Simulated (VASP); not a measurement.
Calculation: PBE GGA with D3 dispersion (Becke-Johnson damping), VASP's PBE PAW potentials (set 64) (plane waves; VASP).

VASP input:

INCAR:
```
SYSTEM = C on Sb
PREC = Normal
ENCUT = 450
EDIFF = 1E-5
NELM = 100
ALGO = Normal
LREAL = Auto
LASPH = .TRUE.
ISMEAR = 1
SIGMA = 0.1
GGA = PE
IVDW = 12
LMAXMIX = 4
LWAVE = .TRUE.
LCHARG = .FALSE.
NELMIN = 4
LDIPOL = .TRUE.
IDIPOL = 3
DIPOL = 0.5 0.5 0.5
SYMPREC = 1E-4
IBRION = 2
ISIF = 2
NSW = 70
EDIFFG = -0.03
```

KPOINTS:
```
K-points
0
Gamma
  7 7 1
```

POSCAR:
```
C on Sb
1.0
  4.2608450000   0.0000000000   0.0000000000
 -2.1304220000   3.6900000000   0.0000000000
  0.0000000000   0.0000000000  23.1630900000
Sb C
4 6
direct
  0.0000000000   0.0000000000   0.3237910000
  0.3333330000   0.6666670000   0.3888270000
  0.6666670000   0.3333330000   0.4859740000
  0.0000000000   0.0000000000   0.5510100000
  0.6666670000   0.1666670000   0.6762090000
  0.6666670000   0.5000000000   0.6762090000
  0.0000000000   0.8333330000   0.6762090000
  0.0000000000   0.1666670000   0.6762090000
  0.3333330000   0.5000000000   0.6762090000
  0.3333330000   0.8333330000   0.6762090000
```

POTCAR, in this order: Sb C (PBE.64 set). Program: vasp_std.

Output

OSZICAR:
```
...
DAV:   2    -0.714987384743E+02   -0.58879E-05   -0.13463E-04  1116   0.625E-02    0.110E-02
DAV:   3    -0.714987368410E+02    0.16332E-05   -0.10903E-05   556   0.199E-02    0.495E-03
DAV:   4    -0.714987389296E+02   -0.20886E-05   -0.22943E-05   648   0.220E-02
  58 F= -.73707031E+02 E0= -.73706771E+02  d E =-.198862E-03
       N       E                     dE             d eps       ncg     rms          rms(c)
DAV:   1    -0.714992517506E+02   -0.51491E-03   -0.59656E-02   896   0.141E+00    0.506E-02
DAV:   2    -0.714993105961E+02   -0.58846E-04   -0.11723E-03  1120   0.184E-01    0.325E-02
DAV:   3    -0.714993186513E+02   -0.80552E-05   -0.19993E-04  1196   0.724E-02    0.207E-02
DAV:   4    -0.714993039579E+02    0.14693E-04   -0.25670E-04  1080   0.678E-02    0.121E-02
DAV:   5    -0.714992907293E+02    0.13229E-04   -0.54845E-05   800   0.331E-02    0.284E-03
DAV:   6    -0.714992909610E+02   -0.23168E-06   -0.48089E-06   500   0.124E-02
  59 F= -.73707227E+02 E0= -.73706956E+02  d E =-.395276E-03
       N       E                     dE             d eps       ncg     rms          rms(c)
DAV:   1    -0.714995884721E+02   -0.29774E-03   -0.56438E-03   896   0.433E-01    0.138E-02
DAV:   2    -0.714995955150E+02   -0.70429E-05   -0.10808E-04  1096   0.547E-02    0.919E-03
DAV:   3    -0.714995946836E+02    0.83141E-06   -0.61085E-06   508   0.149E-02    0.428E-03
DAV:   4    -0.714995964293E+02   -0.17456E-05   -0.16556E-05   628   0.180E-02
  60 F= -.73707354E+02 E0= -.73707095E+02  d E =-.126515E-03
       N       E                     dE             d eps       ncg     rms          rms(c)
DAV:   1    -0.715002036063E+02   -0.60892E-03   -0.50548E-02   896   0.129E+00    0.409E-02
DAV:   2    -0.715002668456E+02   -0.63239E-04   -0.94899E-04  1104   0.163E-01    0.273E-02
DAV:   3    -0.715002603271E+02    0.65184E-05   -0.57449E-05  1192   0.433E-02    0.117E-02
DAV:   4    -0.715002755005E+02   -0.15173E-04   -0.12992E-04   928   0.471E-02    0.125E-02
DAV:   5    -0.715002569007E+02    0.18600E-04   -0.62609E-05   836   0.327E-02    0.212E-03
DAV:   6    -0.715002571459E+02   -0.24519E-06   -0.30468E-06   492   0.908E-03
  61 F= -.73707479E+02 E0= -.73707221E+02  d E =-.251401E-03
       N       E                     dE             d eps       ncg     rms          rms(c)
DAV:   1    -0.715008702620E+02   -0.61336E-03   -0.98324E-03   896   0.560E-01    0.196E-02
DAV:   2    -0.715008816963E+02   -0.11434E-04   -0.22942E-04  1068   0.805E-02    0.135E-02
DAV:   3    -0.715008865946E+02   -0.48984E-05   -0.61519E-05   908   0.368E-02    0.105E-02
DAV:   4    -0.715008781179E+02    0.84768E-05   -0.44207E-05   748   0.306E-02
  62 F= -.73707750E+02 E0= -.73707493E+02  d E =-.271259E-03
       N       E                     dE             d eps       ncg     rms          rms(c)
DAV:   1    -0.715024410898E+02   -0.15545E-02   -0.88792E-02   896   0.168E+00    0.587E-02
DAV:   2    -0.715025410791E+02   -0.99989E-04   -0.20030E-03  1060   0.238E-01    0.399E-02
DAV:   3    -0.715025517484E+02   -0.10669E-04   -0.33165E-04  1212   0.939E-02    0.234E-02
DAV:   4    -0.715025299263E+02    0.21822E-04   -0.37278E-04  1192   0.821E-02    0.138E-02
DAV:   5    -0.715025135021E+02    0.16424E-04   -0.61298E-05   812   0.367E-02    0.395E-03
DAV:   6    -0.715025138256E+02   -0.32344E-06   -0.65558E-06   528   0.143E-02
  63 F= -.73708336E+02 E0= -.73708094E+02  d E =-.856636E-03
       N       E                     dE             d eps       ncg     rms          rms(c)
DAV:   1    -0.715033267289E+02   -0.81323E-03   -0.15828E-02   896   0.711E-01    0.229E-02
DAV:   2    -0.715033513610E+02   -0.24632E-04   -0.38043E-04  1088   0.102E-01    0.158E-02
DAV:   3    -0.715033569251E+02   -0.55641E-05   -0.73978E-05   964   0.401E-02    0.121E-02
DAV:   4    -0.715033481785E+02    0.87466E-05   -0.57832E-05   808   0.339E-02
  64 F= -.73708630E+02 E0= -.73708389E+02  d E =-.294286E-03
       N       E                     dE             d eps       ncg     rms          rms(c)
DAV:   1    -0.715042283664E+02   -0.87144E-03   -0.27454E-02   896   0.937E-01    0.306E-02
DAV:   2    -0.715042725859E+02   -0.44220E-04   -0.65120E-04  1096   0.133E-01    0.208E-02
DAV:   3    -0.715042815904E+02   -0.90045E-05   -0.11721E-04  1108   0.508E-02    0.155E-02
DAV:   4    -0.715042687848E+02    0.12806E-04   -0.10076E-04   856   0.438E-02    0.744E-03
DAV:   5    -0.715042667667E+02    0.20181E-05   -0.13639E-05   600   0.203E-02
  65 F= -.73708833E+02 E0= -.73708576E+02  d E =-.497621E-03
       N       E                     dE             d eps       ncg     rms          rms(c)
DAV:   1    -0.715058320018E+02   -0.15632E-02   -0.11068E-01   896   0.188E+00    0.606E-02
DAV:   2    -0.715060045636E+02   -0.17256E-03   -0.26374E-03  1084   0.268E-01    0.413E-02
DAV:   3    -0.715060329509E+02   -0.28387E-04   -0.41429E-04  1276   0.981E-02    0.290E-02
DAV:   4    -0.715059927264E+02    0.40225E-04   -0.39985E-04  1216   0.857E-02    0.148E-02
DAV:   5    -0.715059806749E+02    0.12051E-04   -0.57331E-05   952   0.381E-02    0.377E-03
DAV:   6    -0.715059810721E+02   -0.39719E-06   -0.70197E-06   532   0.146E-02
  66 F= -.73709115E+02 E0= -.73708847E+02  d E =-.779354E-03
       N       E                     dE             d eps       ncg     rms          rms(c)
DAV:   1    -0.715079718979E+02   -0.19912E-02   -0.44311E-01   896   0.376E+00    0.122E-01
DAV:   2    -0.715086322908E+02   -0.66039E-03   -0.10434E-02  1064   0.534E-01    0.819E-02
DAV:   3    -0.715086325409E+02   -0.25007E-06   -0.96488E-04  1240   0.167E-01    0.446E-02
DAV:   4    -0.715086701097E+02   -0.37569E-04   -0.14945E-03  1320   0.163E-01    0.349E-02
DAV:   5    -0.715085471965E+02    0.12291E-03   -0.41258E-04  1152   0.883E-02    0.722E-03
DAV:   6    -0.715085501184E+02   -0.29219E-05   -0.32351E-05   996   0.275E-02
  67 F= -.73708811E+02 E0= -.73708555E+02  d E =-.475502E-03
       N       E                     dE             d eps       ncg     rms          rms(c)
DAV:   1    -0.715071276164E+02    0.14196E-02   -0.14013E-01   896   0.211E+00    0.690E-02
DAV:   2    -0.715073303996E+02   -0.20278E-03   -0.32490E-03  1080   0.298E-01    0.455E-02
DAV:   3    -0.715073392578E+02   -0.88581E-05   -0.35188E-04  1260   0.980E-02    0.265E-02
DAV:   4    -0.715073327782E+02    0.64795E-05   -0.48486E-04  1208   0.928E-02    0.182E-02
DAV:   5    -0.715073020481E+02    0.30730E-04   -0.10627E-04   952   0.469E-02    0.394E-03
DAV:   6    -0.715073027656E+02   -0.71751E-06   -0.89054E-06   560   0.159E-02
  68 F= -.73709183E+02 E0= -.73708915E+02  d E =-.847568E-03
       N       E                     dE             d eps       ncg     rms          rms(c)
DAV:   1    -0.715078228841E+02   -0.52084E-03   -0.68500E-03   896   0.469E-01    0.146E-02
DAV:   2    -0.715078339589E+02   -0.11075E-04   -0.15961E-04  1120   0.663E-02    0.104E-02
DAV:   3    -0.715078352322E+02   -0.12733E-05   -0.43833E-05   796   0.292E-02    0.882E-03
DAV:   4    -0.715078310662E+02    0.41660E-05   -0.16727E-05   664   0.210E-02
  69 F= -.73709346E+02 E0= -.73709083E+02  d E =-.162816E-03
       N       E                     dE             d eps       ncg     rms          rms(c)
DAV:   1    -0.715091991229E+02   -0.13639E-02   -0.62092E-02   896   0.141E+00    0.439E-02
DAV:   2    -0.715093048516E+02   -0.10573E-03   -0.14727E-03  1108   0.200E-01    0.318E-02
DAV:   3    -0.715093213142E+02   -0.16463E-04   -0.36576E-04  1288   0.838E-02    0.263E-02
DAV:   4    -0.715092852994E+02    0.36015E-04   -0.16992E-04  1120   0.610E-02    0.875E-03
DAV:   5    -0.715092851443E+02    0.15513E-06   -0.17333E-05   640   0.228E-02
  70 F= -.73709703E+02 E0= -.73709448E+02  d E =-.520046E-03
```

**OUTCAR**
```
------------------------ aborting loop because EDIFF is reached ----------------------------------------
 Edisp (eV)   -2.20042
  FORCE on cell =-STRESS in cart. coord.  units (eV):
  Direction    XX          YY          ZZ          XY          YZ          ZX
  --------------------------------------------------------------------------------------
  Total       0.33431     0.46972     0.92374    -0.11727     0.00337     0.00583
  in kB       1.47074     2.06647     4.06390    -0.51591     0.01482     0.02566
  external pressure =        2.53 kB  Pullay stress =        0.00 kB
  volume of cell :      364.18
      direct lattice vectors                 reciprocal lattice vectors
     4.260845000  0.000000000  0.000000000     0.234695231  0.135501323  0.000000000
    -2.130422000  3.690000000  0.000000000     0.000000000  0.271002710  0.000000000
     0.000000000  0.000000000 23.163090000     0.000000000  0.000000000  0.043172133
 POSITION                                       TOTAL-FORCE (eV/Angst)
 -----------------------------------------------------------------------------------
      2.12571      3.68728      7.17577        -0.014668     -0.008469     -0.065847
     -0.00706      2.45592      8.74087         0.082765      0.047785     -0.017509
      2.13243      1.23116     10.98453         0.021527      0.012428     -0.016947
      0.00630      0.00364     12.52876        -0.048263     -0.027864      0.031060
      2.48565      0.61514     15.84325         0.029872      0.010367      0.011478
      1.77555      1.84506     15.84325         0.023914      0.020686      0.011478
     -1.77477      3.07548     15.85059         0.035091     -0.071717      0.012113
     -0.35437      0.61526     15.85059        -0.044563      0.066248      0.012113
      0.35618      1.84521     15.84356        -0.051707     -0.009370      0.011030
     -0.35434      3.07585     15.84356        -0.033968     -0.040094      0.011030
 -----------------------------------------------------------------------------------
    total drift:                                0.069439      0.040093      0.236491
  FREE ENERGIE OF THE ION-ELECTRON SYSTEM (eV)
  ---------------------------------------------------
  free  energy   TOTEN  =       -73.7097031282 eV

  energy  without entropy=      -73.7089381772  energy(sigma->0) =      -73.70944814
```
(Selected blocks of OUTCAR.)

File CONTCAR:
```
C on Sb
   1.00000000000000
     4.2608449999999998    0.0000000000000000    0.0000000000000000
    -2.1304219999999998    3.6899999999999999    0.0000000000000000
     0.0000000000000000    0.0000000000000000   23.1630900000000004
  Sb              C
     4     6
Direct
     0.9985249137771148    0.9992624568885573    0.3097935088231226
     0.3311231369210882    0.6655620684605391    0.3773621992078327
     0.6672959820448958    0.3336474910224527    0.4742254074058844
     0.0019705534968647    0.0009852767484324    0.5408931139893932
     0.6667214565389175    0.1667042284515233    0.6839867356725067
     0.6667214565389175    0.5000172280873942    0.6839867356725067
     0.0001999331871064    0.8334624549484596    0.6843036904146290
     0.0001999331871064    0.1667374782386467    0.6843036904146290
     0.3336213171539947    0.5000565620817405    0.6840004591997452
     0.3336213171539947    0.8335647550722549    0.6840004591997452
```

### stdout
```
...
DAV:   6    -0.715085501184E+02   -0.29219E-05   -0.32351E-05   996   0.275E-02
  67 F= -.73708811E+02 E0= -.73708555E+02  d E =-.475502E-03
 curvature:  -9.97 expect dE=-0.883E-01 dE for cont linesearch -0.581E-03
 ZBRENT: bracketing found
 ZBRENT: interpolating
 opt :   2.0711  next Energy=   -73.709232 (dE=-0.897E-03)
 bond charge predicted
       N       E                     dE             d eps       ncg     rms          rms(c)
DAV:   1    -0.715071276164E+02    0.14196E-02   -0.14013E-01   896   0.211E+00    0.690E-02
DAV:   2    -0.715073303996E+02   -0.20278E-03   -0.32490E-03  1080   0.298E-01    0.455E-02
DAV:   3    -0.715073392578E+02   -0.88581E-05   -0.35188E-04  1260   0.980E-02    0.265E-02
DAV:   4    -0.715073327782E+02    0.64795E-05   -0.48486E-04  1208   0.928E-02    0.182E-02
DAV:   5    -0.715073020481E+02    0.30730E-04   -0.10627E-04   952   0.469E-02    0.394E-03
DAV:   6    -0.715073027656E+02   -0.71751E-06   -0.89054E-06   560   0.159E-02
  68 F= -.73709183E+02 E0= -.73708915E+02  d E =-.847568E-03
 curvature:  -2.01 expect dE=-0.789E-02 dE for cont linesearch -0.103E-04
 trial: gam= 3.30264 g(F)=  0.392E-02 g(S)=  0.000E+00 ort =-0.136E-03 (trialstep = 0.547E-01)
 search vector abs. value=  0.427E-01
 bond charge predicted
       N       E                     dE             d eps       ncg     rms          rms(c)
DAV:   1    -0.715078228841E+02   -0.52084E-03   -0.68500E-03   896   0.469E-01    0.146E-02
DAV:   2    -0.715078339589E+02   -0.11075E-04   -0.15961E-04  1120   0.663E-02    0.104E-02
DAV:   3    -0.715078352322E+02   -0.12733E-05   -0.43833E-05   796   0.292E-02    0.882E-03
DAV:   4    -0.715078310662E+02    0.41660E-05   -0.16727E-05   664   0.210E-02
  69 F= -.73709346E+02 E0= -.73709083E+02  d E =-.162816E-03
 ZBRENT: can't locate minimum, use default step
 trial-energy change:   -0.000163  1 .order   -0.000167   -0.000190   -0.000143
 step:   0.2187(harm=  0.2237)  dis= 0.00321  next Energy=   -73.709571 (dE=-0.388E-03)
 bond charge predicted
       N       E                     dE             d eps       ncg     rms          rms(c)
DAV:   1    -0.715091991229E+02   -0.13639E-02   -0.62092E-02   896   0.141E+00    0.439E-02
DAV:   2    -0.715093048516E+02   -0.10573E-03   -0.14727E-03  1108   0.200E-01    0.318E-02
DAV:   3    -0.715093213142E+02   -0.16463E-04   -0.36576E-04  1288   0.838E-02    0.263E-02
DAV:   4    -0.715092852994E+02    0.36015E-04   -0.16992E-04  1120   0.610E-02    0.875E-03
DAV:   5    -0.715092851443E+02    0.15513E-06   -0.17333E-05   640   0.228E-02
  70 F= -.73709703E+02 E0= -.73709448E+02  d E =-.520046E-03
 curvature:  -1.37 expect dE=-0.266E-02 dE for cont linesearch -0.119E-03
 ZBRENT: increasing intervall
 opt :   0.5467  next Energy=   -73.710102 (dE=-0.919E-03)
 writing wavefunctions
```

The run did not converge; its last values are not results.

The run did not end as a converged relaxation. It used up its 70 ionic steps with forces still above the 0.03 eV/Å limit. Only the atoms moved; the cell was held fixed (ISIF = 2).

The cell is a stack of two materials on one in-plane lattice.
